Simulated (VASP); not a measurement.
These are PBEsol GGA, VASP's PBE PAW potentials (set 64) (plane waves; VASP) values and carry that method's errors.

VASP ran on this input.

File KPOINTS:
```
Regular mesh
0
G
  6 6 3
0 0 0
```

**INCAR**
```
# general
SYSTEM  = PbI2
PREC    = Accurate
ENCUT   = 500
LREAL   = .False.
LASPH   = .True.   # aspherical one-centre terms

# electronic loop
EDIFF   = 1E-6   # SCF stop (eV)
NELM    = 100   # most electronic steps
ALGO    = Normal   # blocked Davidson
LMAXMIX = 4

# smearing
ISMEAR  = 0
SIGMA   = 0.05   # width (eV)

# functional
GGA     = PS   # PBEsol

# ions
IBRION  = 2   # conjugate gradients
NSW     = 40   # most ionic steps
ISIF    = 3   # ions, shape and volume
EDIFFG  = -0.02   # ionic stop

# output
LWAVE   = .False.
LCHARG  = .False.
```

**POSCAR**
```
PbI2
1.0
  2.2693819954  -3.9306850743   0.0000000000
  2.2693819954   3.9306850743   0.0000000000
  0.0000000000   0.0000000000   7.0320760500
Pb I
1 2
Cart
  0.0000000000   0.0000000000   0.0000000000
  2.2693819954   1.3102309786   1.8674843496
  2.2693819954  -1.3102309786   5.1645917004
```

POTCAR, in this order: Pb_d I (PBE.64 set). Program: vasp_std.

Without a dispersion term in the relaxation, distances and binding between the weakly bound layers, chains or molecules are unreliable, and so is what depends on them.

Estimate the energy per atom (σ→0).

The energy per atom (σ→0) is -3112 meV/atom.

OSZICAR:
```
...
DAV:   6    -0.934372721903E+01    0.15522E+00   -0.39198E-01   788   0.485E+00    0.243E+00
DAV:   7    -0.933722795624E+01    0.64993E-02   -0.15304E-01   728   0.218E+00    0.934E-01
DAV:   8    -0.933732713271E+01   -0.99176E-04   -0.20634E-02   660   0.138E+00    0.214E-01
DAV:   9    -0.933737764232E+01   -0.50510E-04   -0.21824E-03   674   0.392E-01    0.889E-02
DAV:  10    -0.933743341593E+01   -0.55774E-04   -0.23648E-04   656   0.135E-01    0.234E-02
DAV:  11    -0.933743984456E+01   -0.64286E-05   -0.26861E-05   762   0.335E-02    0.113E-02
DAV:  12    -0.933744005689E+01   -0.21233E-06   -0.59164E-06   672   0.171E-02
   1 F= -.93374401E+01 E0= -.93374401E+01  d E =-.933744E+01
```

The compound is PbI2 in the 1T layered structure. It was relaxed first.
